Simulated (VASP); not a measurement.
Energy against volume of Mg$_{2}$Sn (antifluorite). Level of theory: PBEsol GGA, VASP's PBE PAW potentials (set 64) (plane waves; VASP). Settings: 520 eV cut-off, 9×9×9 Γ-centred mesh, first-order Methfessel-Paxton smearing of 0.10 eV, potentials Mg Sn_d.

```tsv
V (Å³/atom)	E (eV/atom)
24.763	-2.77380
25.528	-2.77714
26.294	-2.77418
27.060	-2.76583
```

**Question.** Fit these four points and predict the energy of the run at 23.997 Å³/atom.

**Answer.** A cubic in V^(−2/3), the third-order Birch-Murnaghan form, passes through the four points with V0 = 25.53 Å³/atom and B0 = 44 GPa, and gives -2.7631 eV/atom there. The run gave -2.7630 eV/atom, +0.0 meV/atom from the fit; all five points give B0 = 44 GPa.

The compound is Mg2Sn in the antifluorite structure. It was relaxed first.
